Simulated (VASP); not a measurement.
# H2 in VASP: a series of runs

The runs below take H2 through single point, relaxation of the atoms, with HSE06.

Program: VASP 6.6.1. These are calculated values, not measurements. Logs are shortened: lines on timing, memory, paths and dates and some standing lists are left out, and cuts for length are marked.

**1. The cell of the first run**

The cell holds a molecule in a box, 2 atoms: a = 12.000 Å, b = 12.500 Å, c = 13.000 Å, α = 90.00°, β = 90.00°, γ = 90.00°.

**2. Single point, HSE06**

The input, POSCAR:

```
H
1.0
   12.0000000000      0.0000000000      0.0000000000
    0.0000000000     12.5000000000      0.0000000000
    0.0000000000      0.0000000000     13.0000000000
H
2
Direct
    0.4500000000      0.4700000000      0.4713557301
    0.4500000000      0.4700000000      0.5286442699
```

The input, INCAR.step1:

```
SYSTEM = H
PREC     = Accurate       ! precision mode
ENCUT    = 520            ! plane-wave cutoff, eV
EDIFF    = 1E-5           ! SCF threshold, eV
ISMEAR   = 0              ! smearing method
SIGMA    = 0.01           ! smearing width, eV
LREAL    = .FALSE.        ! projectors in reciprocal space
LASPH    = .TRUE.         ! aspherical terms in the spheres
NELM     = 80             ! most SCF steps
ALGO     = Normal         ! electronic algorithm
ISIF     = 2              ! what is computed and relaxed
LWAVE    = .TRUE.         ! write WAVECAR
LCHARG   = .FALSE.        ! write CHGCAR
NBANDS   = 8              ! bands
GGA      = PE             ! functional
LUSENCCL = .FALSE.
```

The input, INCAR.step2:

```
SYSTEM = H
PREC     = Accurate       ! precision mode
ENCUT    = 520            ! plane-wave cutoff, eV
EDIFF    = 1E-6           ! SCF threshold, eV
ISMEAR   = 0              ! smearing method
SIGMA    = 0.01           ! smearing width, eV
LREAL    = .FALSE.        ! projectors in reciprocal space
LASPH    = .TRUE.         ! aspherical terms in the spheres
NELM     = 80             ! most SCF steps
ALGO     = Normal         ! electronic algorithm
ISIF     = 2              ! what is computed and relaxed
LWAVE    = .FALSE.        ! write WAVECAR
LCHARG   = .FALSE.        ! write CHGCAR
GGA      = PE             ! functional
LHFCALC  = .TRUE.         ! exact exchange
HFSCREEN = 0.2079         ! screening, 1/A
PRECFOCK = Normal       
NBANDS   = 8              ! bands
ISTART   = 1            
LUSENCCL = .FALSE.
```

The input, KPOINTS:

```
regular mesh
0
G
  1 1 1
  0 0 0
```

Potentials or basis: VASP PAW PBE potentials, release 64 (H).

Run with:

```sh
$ cat potpaw_PBE.64/H/POTCAR > POTCAR
$ cp INCAR.step1 INCAR
$ mpirun -np 1 vasp_gam > vasp.out
$ cp INCAR.step2 INCAR
$ mpirun -np 1 vasp_gam > vasp.out
```

OUTCAR:

```text
SYSTEM = H
   PREC = Accurate
   ENCUT = 520
   EDIFF = 1E-6
   ISMEAR = 0
   LREAL = .FALSE.
   LASPH = .TRUE.
   NELM = 80
   ISIF = 2
   GGA = PE
   LHFCALC = .TRUE.
   HFSCREEN = 0.2079
   PRECFOCK = Normal
   ISTART = 1

 ion  position               nearest neighbor table
   1  0.450  0.470  0.471-   2 0.74
   2  0.450  0.470  0.529-   1 0.74

  LATTYP: Found a simple orthorhombic cell.
 ALAT       =    12.0000000000
 B/A-ratio  =     1.0416666667
 C/A-ratio  =     1.0833333333

  Lattice vectors:

 A1 = (  12.0000000000,   0.0000000000,   0.0000000000)
 A2 = (   0.0000000000,  12.5000000000,   0.0000000000)
 A3 = (   0.0000000000,   0.0000000000,  13.0000000000)

Analysis of symmetry for initial positions (statically):
=====================================================================
 Subroutine PRICEL returns:
 Original cell was already a primitive cell.

 Routine SETGRP: Setting up the symmetry group for a
 simple orthorhombic supercell.

 Subroutine GETGRP returns: Found  8 space group operations
 (whereof  2 operations were pure point group operations)
 out of a pool of  8 trial point group operations.

The static configuration has the point symmetry C_1h.
 The point group associated with its full space group is D_2h.

Analysis of symmetry for dynamics (positions and initial velocities):
=====================================================================
 Subroutine PRICEL returns:
 Original cell was already a primitive cell.

 Routine SETGRP: Setting up the symmetry group for a
 simple orthorhombic supercell.

 Subroutine GETGRP returns: Found  8 space group operations
 (whereof  2 operations were pure point group operations)
 out of a pool of  8 trial point group operations.

The dynamic configuration has the point symmetry C_1h.
 The point group associated with its full space group is D_2h.

 Subroutine INISYM returns: Found  8 space group operations
 (whereof  2 operations are pure point group operations),
 and found     1 'primitive' translations

----------------------------------------------------------------------------------------

                                     Primitive cell

  volume of cell :    1950.0000

  direct lattice vectors                    reciprocal lattice vectors
    12.000000000  0.000000000  0.000000000     0.083333333  0.000000000  0.000000000
     0.000000000 12.500000000  0.000000000     0.000000000  0.080000000  0.000000000
     0.000000000  0.000000000 13.000000000     0.000000000  0.000000000  0.076923077

  length of vectors
    12.000000000 12.500000000 13.000000000     0.083333333  0.080000000  0.076923077

  position of ions in fractional coordinates (direct lattice)
     0.450000000  0.470000000  0.471355730
     0.450000000  0.470000000  0.528644270

  ion indices of the primitive-cell ions
   primitive index   ion index
                 1           1
                 2           2

----------------------------------------------------------------------------------------

 KPOINTS: regular mesh

Automatic generation of k-mesh.
 Grid dimensions read from file:
 generate k-points for:    1    1    1

 Generating k-lattice:

  Cartesian coordinates                     Fractional coordinates (reciprocal lattice)
     0.083333333  0.000000000  0.000000000     1.000000000  0.000000000  0.000000000
     0.000000000  0.080000000  0.000000000     0.000000000  1.000000000  0.000000000
     0.000000000  0.000000000  0.076923077     0.000000000  0.000000000  1.000000000

  Length of vectors
     0.083333333  0.080000000  0.076923077

  Shift w.r.t. Gamma in fractional coordinates (k-lattice)
     0.000000000  0.000000000  0.000000000

 Subroutine IBZKPT returns following result:
 ===========================================

 Found      1 irreducible k-points:

 Following reciprocal coordinates:
            Coordinates               Weight
  0.000000  0.000000  0.000000      1.000000
   k-points           NKPTS =      1   k-points in BZ     NKDIM =      1   number of bands    NBANDS=      8
   number of dos      NEDOS =    301   number of ions     NIONS =      2
   total plane-waves  NPLWV = 846720
   dimension x,y,z NGX =    90 NGY =   96 NGZ =   98
   dimension x,y,z NGXF=   180 NGYF=  192 NGZF=  196
   ions per type =               2
   NGX,Y,Z   is equivalent  to a cutoff of  12.47, 12.77, 12.53 a.u.
   NGXF,Y,Z  is equivalent  to a cutoff of  24.94, 25.54, 25.06 a.u.
 SYSTEM =  H
   PREC   = accura    normal or accurate (medium, high low for compatibility)
   ISTART =      1    job   : 0-new  1-cont  2-samecut
   ICHARG =      0    charge: 1-file 2-atom 10-const
   ISPIN  =      1    spin polarized calculation?
   LNONCOLLINEAR =      F non collinear calculations
   LSORBIT =      F    spin-orbit coupling
   LASPH  =      T    aspherical Exc in radial PAW
   ENCUT  =  520.0 eV  38.22 Ry    6.18 a.u.  22.31 23.24 24.17*2*pi/ulx,y,z
   NELM   =     80;   NELMIN=  2; NELMDL=  0     # of ELM steps
   EDIFF  = 0.1E-05   stopping-criterion for ELM
   LREAL  =      F    real-space projection
   EDIFFG = 0.1E-04   stopping-criterion for IOM
   NSW    =      0    number of steps for IOM
   IBRION =     -1    ionic relax: 0-MD 1-quasi-New 2-CG
   NFREE  =      0    steps in history (QN), initial steepest desc. (CG)
   ISIF   =      2    stress and relaxation
   ISYM   =      3    0-nonsym 1-usesym 2-fastsym
   POTIM  = 0.5000    time-step for ionic-motion
   TEBEG  =    0.0;   TEEND  =   0.0 temperature during run
   PSTRESS=    0.0 pullay stress
   NELECT =       2.0000    total number of electrons
   NUPDOWN=      -1.0000    fix difference up-down
   EMIN   =  10.00;   EMAX   =-10.00  energy-range for DOS
   EFERMI =   0.00;   METHOD = LEGACY
   ISMEAR =     0;   SIGMA  =   0.01  broadening in eV -4-tet -1-fermi 0-gaus
   EFERMI_NEDOS =   21; number of points for ismear=-14 and -15
   IALGO  =     38    algorithm
   IMIX   =      1    mixing-type and parameters
     AMIX     =   0.40;   BMIX     =  1.00
     AMIX_MAG =   1.60;   BMIX_MAG =  1.00
  volume/ion in A,a.u.               =     975.00      6579.62
  Fermi-wavevector in a.u.,A,eV,Ry     =   0.165097  0.311989  0.370856  0.027257
  Thomas-Fermi vector in A             =   0.866411
   LORBIT       =      0    0 simple, 1 ext, 2 COOP (PROOUT), +10 PAW based schemes
   GGA     = PE    functional components
   LHFCALC =     T    Hartree Fock is set to
   PRECFOCK=normal    Normal, Fast or Accurate (Low or Medium for compatibility)
   ENCUT4O =  -1.0   cutoff for four orbital integrals eV
   NKREDX  =     1    reduce k-point grid by
   NKREDY  =     1    reduce k-point grid by
   NKREDZ  =     1    reduce k-point grid by
   AEXX    =    0.2500 exact exchange contribution
   HFSCREEN=    0.2079 screening length (either q_TF or 0.3 A-1)
   HFSCREENC=   0.2079 screening length for correlation (either q_TF or 0.3 A-1)
   ENCUTFOCK=  -1.0 apply spherical cutoff to Coloumb kernel
   IVDW    =     0    specifies the selected vdW correction
   LEPSILON=     F    determine dielectric tensor
   LRPA    =     F    only Hartree local field effects (RPA)
 non-spin polarized calculation
 Gauss-broadening in eV      SIGMA  =   0.01
  energy-cutoff  :      520.00
  volume of cell :     1950.00
 maximum number of plane-waves:     26244
 NGX is ok and might be reduce to    90
  NGX = 70; NGY = 70; NGZ = 80

 number of electron       1.9999999 magnetization

 Free energy of the ion-electron system (eV)
  ---------------------------------------------------
  ext. energy  EPLUGINS =         0.00000000
  ---------------------------------------------------
  free energy    TOTEN  =        -7.81750443 eV

  energy without entropy =       -7.81750443  energy(sigma->0) =       -7.81750443

 E-fermi : -11.4818     XC(G=0):  -0.2693

 val. band max:      -11.5555032573   @ k =   0.0000   0.0000   0.0000
 cond. band min:      -0.1689685214   @ k =   0.0000   0.0000   0.0000
 fundamental gap:     11.3865347359
 Fermi energy:       -11.4818288786

 k-point     1 :       0.0000    0.0000    0.0000
  band No.  band energies     occupation
      1     -11.5555      2.00000
      2      -0.1690      0.00000
      3       0.3734      0.00000
      4       0.6612      0.00000
      5       0.7249      0.00000
      6       0.7454      0.00000
      7       0.8052      0.00000
      8       0.8965      0.00000

------------------------ aborting loop because EDIFF is reached ----------------------------------------

  FORCE on cell =-STRESS in cart. coord.  units (eV):
  Direction    XX          YY          ZZ          XY          YZ          ZX
  --------------------------------------------------------------------------------------
  -------------------------------------------------------------------------------------
  Total       -0.0225044     -0.0220601     -0.0357327     -0.0000000      0.0000000      0.0000000
  in kB       -0.0184902     -0.0181253     -0.0293590     -0.0000000      0.0000000      0.0000000
  external PRESSURE =      -0.0219915 kB  Pullay stress =       0.0000000 kB

 VOLUME and BASIS-vectors are now :
 -----------------------------------------------------------------------------
  energy-cutoff  :      520.00
  volume of cell :     1950.00
      direct lattice vectors                 reciprocal lattice vectors
    12.000000000  0.000000000  0.000000000     0.083333333  0.000000000  0.000000000
     0.000000000 12.500000000  0.000000000     0.000000000  0.080000000  0.000000000
     0.000000000  0.000000000 13.000000000     0.000000000  0.000000000  0.076923077

 POSITION                                       TOTAL-FORCE (eV/Angst)
 -----------------------------------------------------------------------------------
      5.40000      5.87500      6.12762         0.000000      0.000000      0.008793
      5.40000      5.87500      6.87238         0.000000      0.000000     -0.008793
 -----------------------------------------------------------------------------------
    total drift:                                0.000000      0.000011      0.000000

  FREE ENERGIE OF THE ION-ELECTRON SYSTEM (eV)
  ---------------------------------------------------
  free  energy   TOTEN  =        -7.8175044334 eV

  energy  without entropy=       -7.8175044334  energy(sigma->0) =       -7.81750443
```

Run time: 57 s. Hardware: 1 × NVIDIA H100 80GB with 1 thread of AMD EPYC 7R13 (Zen 3), shared host; peak memory 1.7 GiB.

Results:

```yaml
Free_energy: -7.8175 eV
Largest_force: 0.009 eV/Å
Gap_between_the_frontier_levels: 11.39 eV
```

Forces on the atoms (eV/Å):
```
H    0.000  0.000  0.009
H    0.000  0.000 -0.009
```

Levels at points of the mesh, in eV from the valence-band top:
| k point | band 1 | band 2 | band 3 | band 4 |
| --- | --- | --- | --- | --- |
| (0.00, 0.00, 0.00) | 0.00 | 11.39 | 11.93 | 12.22 |

Caveat: the PAW data sets were made with another functional, which shifts forces and pressure a little.

**3. Relaxation of the atoms, HSE06**

The input, POSCAR:

```
H
1.0
   12.0000000000      0.0000000000      0.0000000000
    0.0000000000     12.5000000000      0.0000000000
    0.0000000000      0.0000000000     13.0000000000
H
2
Direct
    0.4500000000      0.4700000000      0.4711538462
    0.4500000000      0.4700000000      0.5288461538
```

The input, INCAR.step1:

```
  PREC = Accurate
  ENCUT = 520
  EDIFF = 1E-5
  ISMEAR = 0
  SIGMA = 0.01
  LREAL = False
  LASPH = True
  NELM = 60
  ALGO = Normal
  LWAVE = True
  LCHARG = False
  GGA = PE
  NBANDS = 8
  LUSENCCL = False
```

The input, INCAR.step2:

```
  PREC = Accurate
  ENCUT = 520
  EDIFF = 1E-6
  ISMEAR = 0
  SIGMA = 0.01
  LREAL = False
  LASPH = True
  NELM = 60
  ALGO = Normal
  ISIF = 2
  LWAVE = False
  LCHARG = False
  GGA = PE
  LHFCALC = True
  HFSCREEN = 0.2079
  PRECFOCK = Normal
  IBRION = 2
  NSW = 80
  EDIFFG = -0.01
  ISTART = 1
  LUSENCCL = False
```

The input, KPOINTS:

```
regular mesh
0
Gamma
  1 1 1
```

Potentials or basis: VASP PAW PBE potentials, release 64 (H).

Run with:

```sh
$ cat potpaw_PBE.64/H/POTCAR > POTCAR
$ cp INCAR.step1 INCAR
$ mpirun -np 1 vasp_gam > vasp.out
$ cp INCAR.step2 INCAR
$ mpirun -np 1 vasp_gam > vasp.out
```

Run time: 79 s. Hardware: 1 × NVIDIA H100 80GB with 1 thread of AMD EPYC 7R13 (Zen 3), shared host; peak memory 1.7 GiB.

It converged, with:

```
Free energy                     : -7.8175 eV
Energy gained by relaxing       : 0.3 meV/atom
Ionic steps                     : 3
Gap between the frontier levels : 11.43 eV
```

Step by step:
```
step  energy change (eV)  largest force (eV/Å)  pressure (GPa)
   1              0.0000                0.1943           -0.01
   2              0.0028                0.4969            0.01
   3             -0.0005                0.0012            0.00
```

Final structure:
```
H
1.0
    12.00000    0.00000    0.00000
     0.00000   12.50000    0.00000
     0.00000    0.00000   13.00000
H
2
Direct
  0.45000 0.47000 0.47136
  0.45000 0.47000 0.52864
```

Levels at points of the mesh, in eV from the valence-band top:
```tsv
k point	band 1	band 2	band 3	band 4	band 5
(0.00, 0.00, 0.00)	0.00	11.43	11.98	12.28	12.34
```

Caveat: the PAW data sets were made with another functional, which shifts forces and pressure a little.
